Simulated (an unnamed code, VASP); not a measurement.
# Nb6N5 (NbN(111), Nb ends): VASP beside the unnamed code

One calculation is typed for both programs; each brings its own data sets and cutoff. How far apart do they land?

Main program and level: unnamed code; plane waves, with VASP 6.6.1 beside it; single point at PBEsol.

### 1. Starting point

The cell holds 11 atoms: 6 Nb and 5 N. Cell: a = 3.104 Å, b = 3.104 Å, c = 28.673 Å, α = 90.0°, β = 90.0°, γ = 120.0°. It derives from NbN. Vacuum lies along c.

Coordinates:

```xyz
11
Lattice="3.1042 0.0000 0.0000 -1.5521 2.6883 0.0000 0.0000 0.0000 28.6728" Properties=species:S:1:pos:R:3
Nb    0.0000    0.0000    8.1161
Nb    1.5521    0.8961   10.5004
Nb    0.0000    1.7922   13.0718
Nb    0.0000    0.0000   15.6010
Nb    1.5521    0.8961   18.1724
Nb    0.0000    1.7922   20.5568
N     0.0000    1.7922    9.2169
N     0.0000    0.0000   11.7619
N     1.5521    0.8961   14.3364
N     0.0000    1.7922   16.9109
N     0.0000    0.0000   19.4560
```

### 2. VASP: single point, PBEsol

A single point gives forces, pressure and levels at one fixed geometry, so differences don't come from the geometry; what else differs is listed under the comparison.

Lines of VASP's logs that name or quote its potential files are left out.

Input file INCAR:

```
SYSTEM = Nb6N5
PREC = Normal
ENCUT = 400
EDIFF = 1E-06
NELM = 120
ISMEAR = 1
SIGMA = 0.1
LREAL = .FALSE.
ALGO = Fast
GGA = PS
NBANDS = 63
LASPH = .TRUE.
LORBIT = 11
LWAVE = .FALSE.
LCHARG = .FALSE.
KPAR = 2
IDIPOL = 3
LDIPOL = .TRUE.
DIPOL = 0.5 0.5 0.5
LVHAR = .TRUE.
LVACPOTAV = .TRUE.
NEDOS = 1500
```

Input file POSCAR:

```
Nb6N5
1.0
    3.1041987690      0.0000000000      0.0000000000
   -1.5520993850      2.6883149930      0.0000000000
    0.0000000000      0.0000000000     28.6728384090
Nb N
6 5
Direct
    0.0000000000      0.0000000000      0.2830578081
    0.6666666670      0.3333333330      0.3662151673
    0.3333333330      0.6666666670      0.4558961745
    0.0000000000      0.0000000000      0.5441038255
    0.6666666670      0.3333333330      0.6337848327
    0.3333333330      0.6666666670      0.7169421919
    0.3333333330      0.6666666670      0.3214501281
    0.0000000000      0.0000000000      0.4102105407
    0.6666666670      0.3333333330      0.5000000000
    0.3333333330      0.6666666670      0.5897894593
    0.0000000000      0.0000000000      0.6785498719
```

Input file KPOINTS:

```
Automatic mesh
0
Gamma
12 12 1
0 0 0
```

Potentials, in the order of the species: Nb_sv and N (PBE family, release 64).

Run with:

```
> mpirun -np 2 vasp_std
```

Numbers of over 12 decimals in the logs are rounded to 6 here.

The program printed:

```text
[banner, memory and clock lines left out]
running    2 mpi-ranks, on    1 nodes
 distrk:  each k-point on    1 cores,    2 groups
 distr:  one band on    1 cores,    1 groups

 POSCAR found type information on POSCAR NbN
 POSCAR found :  2 types and      11 ions
|                                                                             |
|               ----> ADVICE to this user running VASP <----                  |
|                                                                             |
|     You enforced a specific xc type in the INCAR file but a different       |
|     [... a line on the potential file left out ...]
|     I HOPE YOU KNOW WHAT YOU ARE DOING!                                     |
|                                                                             |

 LDA part: xc-table for (Slater+PW92), standard interpolation
 POSCAR, INCAR and KPOINTS ok, starting setup
 FFT: planning ... GRIDC
 FFT: planning ... GRID_SOFT
 FFT: planning ... GRID
 WAVECAR not read
 entering main loop
       N       E                     dE             d eps       ncg     rms          rms(c)
DAV:   1     0.108970702249E+04    0.10897E+04   -0.51966E+04  2818   0.132E+03
DAV:   2    -0.282149944976E+02   -0.11179E+04   -0.10947E+04  3039   0.547E+02
DAV:   3    -0.124774950094E+03   -0.96560E+02   -0.95050E+02  3484   0.126E+02
DAV:   4    -0.134403813155E+03   -0.96289E+01   -0.95560E+01  4580   0.371E+01
DAV:   5    -0.134990273172E+03   -0.58646E+00   -0.58389E+00  3604   0.657E+00    0.295E+01
RMM:   6    -0.119359076832E+03    0.15631E+02   -0.91333E+01  3290   0.303E+01    0.111E+01
RMM:   7    -0.140479336003E+03   -0.21120E+02   -0.32228E+01  3875   0.158E+01    0.175E+01
RMM:   8    -0.118191986620E+03    0.22287E+02   -0.78524E+00  3695   0.993E+00    0.623E+00
RMM:   9    -0.117944023708E+03    0.24796E+00   -0.26911E+00  3752   0.576E+00    0.272E+00
RMM:  10    -0.117806847082E+03    0.13718E+00   -0.88973E-01  3889   0.341E+00    0.128E+00
RMM:  11    -0.117813995822E+03   -0.71487E-02   -0.58589E-01  4172   0.209E+00    0.801E-01
RMM:  12    -0.117833505870E+03   -0.19510E-01   -0.24546E-01  4193   0.141E+00    0.465E-01
RMM:  13    -0.117848218121E+03   -0.14712E-01   -0.16133E-01  4186   0.106E+00    0.203E-01
RMM:  14    -0.117856384112E+03   -0.81660E-02   -0.88985E-02  4397   0.777E-01    0.107E-01
RMM:  15    -0.117862657710E+03   -0.62736E-02   -0.63824E-02  4510   0.568E-01    0.535E-02
RMM:  16    -0.117866505590E+03   -0.38479E-02   -0.37932E-02  4532   0.438E-01    0.368E-02
RMM:  17    -0.117869416693E+03   -0.29111E-02   -0.29055E-02  4550   0.338E-01    0.592E-02
RMM:  18    -0.117871230832E+03   -0.18141E-02   -0.18438E-02  4609   0.279E-01    0.419E-02
RMM:  19    -0.117872607698E+03   -0.13769E-02   -0.13999E-02  4592   0.223E-01    0.355E-02
RMM:  20    -0.117873538209E+03   -0.93051E-03   -0.93160E-03  4553   0.181E-01    0.332E-02
RMM:  21    -0.117874214191E+03   -0.67598E-03   -0.69220E-03  4493   0.154E-01    0.723E-03
RMM:  22    -0.117874731146E+03   -0.51695E-03   -0.50283E-03  4316   0.122E-01    0.297E-02
WARNING in EDDRMM: call to ZHEGV failed, returncode =   6  3     38
RMM:  23    -0.117875097466E+03   -0.36632E-03   -0.37318E-03  4265   0.101E-01    0.267E-02
WARNING in EDDRMM: call to ZHEGV failed, returncode =   8  4     26
RMM:  24    -0.117875368832E+03   -0.27137E-03   -0.27568E-03  4150   0.842E-02    0.320E-02
RMM:  25    -0.117875574911E+03   -0.20608E-03   -0.21027E-03  4055   0.701E-02    0.385E-02
WARNING in EDDRMM: call to ZHEGV failed, returncode =   6  3     43
RMM:  26    -0.117875724633E+03   -0.14972E-03   -0.15071E-03  4273   0.613E-02    0.255E-02
RMM:  27    -0.117875843810E+03   -0.11918E-03   -0.11825E-03  4186   0.509E-02    0.196E-02
WARNING in EDDRMM: call to ZHEGV failed, returncode =   6  3     29
RMM:  28    -0.117875928294E+03   -0.84484E-04   -0.85362E-04  3965   0.421E-02    0.167E-02
RMM:  29    -0.117875997461E+03   -0.69167E-04   -0.70060E-04  3639   0.345E-02    0.183E-02
WARNING in EDDRMM: call to ZHEGV failed, returncode =   6  3     44
RMM:  30    -0.117876046457E+03   -0.48995E-04   -0.49882E-04  3442   0.290E-02    0.205E-02
RMM:  31    -0.117876086316E+03   -0.39860E-04   -0.40563E-04  3321   0.247E-02    0.210E-02
RMM:  32    -0.117876114763E+03   -0.28447E-04   -0.29086E-04  3147   0.211E-02    0.216E-02
RMM:  33    -0.117876138952E+03   -0.24189E-04   -0.24387E-04  3060   0.182E-02    0.215E-02
WARNING in EDDRMM: call to ZHEGV failed, returncode =   6  3     31
RMM:  34    -0.117876154623E+03   -0.15671E-04   -0.17287E-04  3235   0.186E-02    0.132E-02
RMM:  35    -0.117876168810E+03   -0.14187E-04   -0.14613E-04  2820   0.151E-02    0.117E-02
RMM:  36    -0.117876179510E+03   -0.10699E-04   -0.10817E-04  2643   0.123E-02    0.128E-02
WARNING in EDDRMM: call to ZHEGV failed, returncode =   6  3     46
RMM:  37    -0.117876188211E+03   -0.87011E-05   -0.87309E-05  2417   0.103E-02    0.145E-02
RMM:  38    -0.117876194323E+03   -0.61121E-05   -0.61668E-05  2334   0.873E-03    0.154E-02
RMM:  39    -0.117876199646E+03   -0.53229E-05   -0.54306E-05  2187   0.778E-03    0.155E-02
RMM:  40    -0.117876203546E+03   -0.39003E-05   -0.39888E-05  2043   0.663E-03    0.156E-02
RMM:  41    -0.117876206810E+03   -0.32639E-05   -0.32797E-05  2058   0.606E-03    0.164E-02
RMM:  42    -0.117876209540E+03   -0.27302E-05   -0.27498E-05  1914   0.519E-03    0.170E-02
RMM:  43    -0.117876211529E+03   -0.19892E-05   -0.20471E-05  2110   0.492E-03    0.179E-02
RMM:  44    -0.117876212957E+03   -0.14278E-05   -0.14143E-05  2002   0.439E-03    0.186E-02
RMM:  45    -0.117876214085E+03   -0.11275E-05   -0.12138E-05  1736   0.379E-03    0.188E-02
RMM:  46    -0.117876214940E+03   -0.85510E-06   -0.88767E-06  1674   0.348E-03
|                                                                             |
|           W    W    AA    RRRRR   N    N  II  N    N   GGGG   !!!           |
|           W    W   A  A   R    R  NN   N  II  NN   N  G    G  !!!           |
|           W    W  A    A  R    R  N N  N  II  N N  N  G       !!!           |
|           W WW W  AAAAAA  RRRRR   N  N N  II  N  N N  G  GGG   !            |
|           WW  WW  A    A  R   R   N   NN  II  N   NN  G    G                |
|           W    W  A    A  R    R  N    N  II  N    N   GGGG   !!!           |
|                                                                             |
|     Did not find any points to average over, which means that no vacuum     |
|     field-free region was found. Please increase the size of  your cell     |
|     in the dimension of the dipole correction to obtain accurate            |
|     workfunction values.                                                    |
|                                                                             |

   1 F= -.11787621E+03 E0= -.11787564E+03  d E =-.172774E-02
|                                                                             |
|           W    W    AA    RRRRR   N    N  II  N    N   GGGG   !!!           |
|           W    W   A  A   R    R  NN   N  II  NN   N  G    G  !!!           |
|           W    W  A    A  R    R  N N  N  II  N N  N  G       !!!           |
|           W WW W  AAAAAA  RRRRR   N  N N  II  N  N N  G  GGG   !            |
|           WW  WW  A    A  R   R   N   NN  II  N   NN  G    G                |
|           W    W  A    A  R    R  N    N  II  N    N   GGGG   !!!           |
|                                                                             |
|     Did not find any points to average over, which means that no vacuum     |
|     field-free region was found. Please increase the size of  your cell     |
|     in the dimension of the dipole correction to obtain accurate            |
|     workfunction values.                                                    |
|                                                                             |
```

Hardware: 2 MPI ranks of AMD EPYC 7R43 (Zen 3), shared host.

From OUTCAR (step 2):

```text
ion  position               nearest neighbor table
   1  0.000  0.000  0.283-   7 2.10   7 2.10   7 2.10   2 2.98   2 2.98   2 2.98
   2  0.667  0.333  0.366-   8 2.19   8 2.19   8 2.19   7 2.20   7 2.20   7 2.20   1 2.98   1 2.98
                             1 2.98
   3  0.333  0.667  0.456-   9 2.19   9 2.19   9 2.19   8 2.22   8 2.22   8 2.22
   4  0.000  0.000  0.544-   9 2.19   9 2.19   9 2.19  10 2.22  10 2.22  10 2.22
   5  0.667  0.333  0.634-  10 2.19  10 2.19  10 2.19  11 2.20  11 2.20  11 2.20   6 2.98   6 2.98
                             6 2.98
   6  0.333  0.667  0.717-  11 2.10  11 2.10  11 2.10   5 2.98   5 2.98   5 2.98
   7  0.333  0.667  0.321-   1 2.10   1 2.10   1 2.10   2 2.20   2 2.20   2 2.20
   8  0.000  0.000  0.410-   2 2.19   2 2.19   2 2.19   3 2.22   3 2.22   3 2.22
   9  0.667  0.333  0.500-   3 2.19   4 2.19   3 2.19   4 2.19   4 2.19   3 2.19
  10  0.333  0.667  0.590-   5 2.19   5 2.19   5 2.19   4 2.22   4 2.22   4 2.22
  11  0.000  0.000  0.679-   6 2.10   6 2.10   6 2.10   5 2.20   5 2.20   5 2.20

  LATTYP: Found a hexagonal cell.
 ALAT       =     3.1041987690
 C/A-ratio  =     9.2367920171

 Subroutine GETGRP returns: Found 12 space group operations
 (whereof  6 operations were pure point group operations)

The static configuration has the point symmetry C_3v.
 The point group associated with its full space group is D_3d.

 Found     19 irreducible k-points:

   k-points           NKPTS =     19   k-points in BZ     NKDIM =     19   number of bands    NBANDS=     63

   dimension x,y,z NGX =    16 NGY =   16 NGZ =  140
   dimension x,y,z NGXF=    32 NGYF=   32 NGZF=  280

   ENCUT  =  400.0 eV  29.40 Ry    5.42 a.u.   5.06  5.06 46.76*2*pi/ulx,y,z

   NELECT =     103.0000    total number of electrons

 k-points in reciprocal lattice and weights: Automatic mesh
   0.00000000  0.00000000  0.00000000       0.007
   0.08333333  0.00000000  0.00000000       0.042
   0.16666667  0.00000000  0.00000000       0.042
   0.25000000  0.00000000  0.00000000       0.042
   0.33333333 -0.00000000  0.00000000       0.042
   0.41666667  0.00000000  0.00000000       0.042
   0.50000000  0.00000000  0.00000000       0.021
   0.08333333  0.08333333  0.00000000       0.042
   0.16666667  0.08333333  0.00000000       0.083
[...]
0.33333333  0.25000000  0.00000000       0.083
   0.33333333  0.33333333  0.00000000       0.014

 dipolmoment           0.000000      0.000000      0.000007 electrons x Angstroem

 average (electrostatic) potential at core
       1 -84.2759       2 -85.0600       3 -84.9484       4 -84.9484       5 -85.0600
       6 -84.2758       7 -65.9847       8 -65.5379       9 -65.5441      10 -65.5378
      11 -65.9846

 E-fermi :   4.7191

 k-point     1 :       0.0000    0.0000    0.0000
  band No.  band energies     occupation
    ...
     51       3.8017      2.00000
     52       3.8153      2.00000
     53       4.1006      2.00000
     54       4.1006      2.00000
     55       4.2970      2.00000
     56       4.7891      0.08034
     57       4.7922      0.05975
     58       5.0743     -0.00001
     59       5.2115     -0.00000
     60       5.2403     -0.00000
    ...

 k-point     2 :       0.0833    0.0000    0.0000
  band No.  band energies     occupation
    ...
     51       3.8397      2.00000
     52       3.9933      2.00000
     53       4.1418      2.00000
     54       4.2320      2.00000
     55       4.3199      2.00000
     56       4.8774     -0.04769
     57       4.9159     -0.01770
     58       5.1946     -0.00000
     59       5.3353     -0.00000
     60       5.4781     -0.00000
    ...

 k-point     3 :       0.1667    0.0000    0.0000
  band No.  band energies     occupation
    ...
     51       3.9130      2.00000
     52       4.1410      2.00000
     53       4.4604      2.00156
     54       4.5514      2.03914
     55       4.6299      2.01992
     56       5.0243     -0.00014
     57       5.0997     -0.00000
     58       5.3433     -0.00000
     59       5.6424     -0.00000
     60       5.7066     -0.00000
    ...

  Total       -5.9581661     -5.9581661     -3.3464158      0.0000000      0.0000000      0.0000000
  in kB      -39.8954000    -39.8954000    -22.4073308      0.0000000      0.0000000      0.0000000
  external PRESSURE =     -34.0660436 kB  Pullay stress =       0.0000000 kB

  energy-cutoff  :      400.00
  volume of cell :      239.28
      direct lattice vectors                 reciprocal lattice vectors
     3.104198769  0.000000000  0.000000000     0.322144319  0.185990110  0.000000000
    -1.552099385  2.688314993  0.000000000     0.000000000  0.371980219  0.000000000
     0.000000000  0.000000000 28.672838409     0.000000000  0.000000000  0.034876212

 POSITION                                       TOTAL-FORCE (eV/Angst)
 -----------------------------------------------------------------------------------
      0.00000      0.00000      8.11607        -0.000000      0.000000      0.015290
      1.55210      0.89610     10.50043        -0.000000     -0.000000      0.009916
     -0.00000      1.79221     13.07184         0.000000      0.000000     -0.039266
      0.00000      0.00000     15.60100        -0.000000      0.000000      0.039266
      1.55210      0.89610     18.17241         0.000000      0.000000     -0.009916
     -0.00000      1.79221     20.55677        -0.000000      0.000000     -0.015290
     -0.00000      1.79221      9.21689        -0.000000      0.000000      0.023699
      0.00000      0.00000     11.76190        -0.000000     -0.000000     -0.030198
      1.55210      0.89610     14.33642        -0.000000      0.000000     -0.000000
     -0.00000      1.79221     16.91094         0.000000      0.000000      0.030198
      0.00000      0.00000     19.45595         0.000000     -0.000000     -0.023699
 -----------------------------------------------------------------------------------
    total drift:                               -0.000001     -0.000001      0.000995

  FREE ENERGIE OF THE ION-ELECTRON SYSTEM (eV)
  ---------------------------------------------------
  free  energy   TOTEN  =      -117.8762149398 eV

  energy  without entropy=     -117.8744871997  energy(sigma->0) =     -117.87563903

 total charge
# of ion       s       p       d       tot
------------------------------------------
    1        2.166   6.037   2.470  10.674
    2        2.149   6.058   2.475  10.682
    3        2.147   6.051   2.462  10.660
    4        2.147   6.051   2.462  10.660
    5        2.149   6.058   2.475  10.682
    6        2.166   6.037   2.470  10.674
    7        1.260   2.443   0.000   3.702
    8        1.244   2.450   0.000   3.694
    9        1.245   2.454   0.000   3.699
   10        1.244   2.450   0.000   3.694
   11        1.260   2.443   0.000   3.702
--------------------------------------------------
tot         19.176  48.531  14.815  82.523

[... 3 further parts left out ...]
```

[end of part 1 of 2]

[Lines on the potential files, build, host, timing and source positions are cut from VASP's logs without a mark.]

[Logs are printed without paths, hosts, clocks, repeated set-up lines and the standing remarks that a program may print on its own settings, such as how far it seeks lower states.]

[Hosts, paths, dates, database ids (printed as entryN), source tags and the programs' standing remarks are cut or masked in the printed files.]
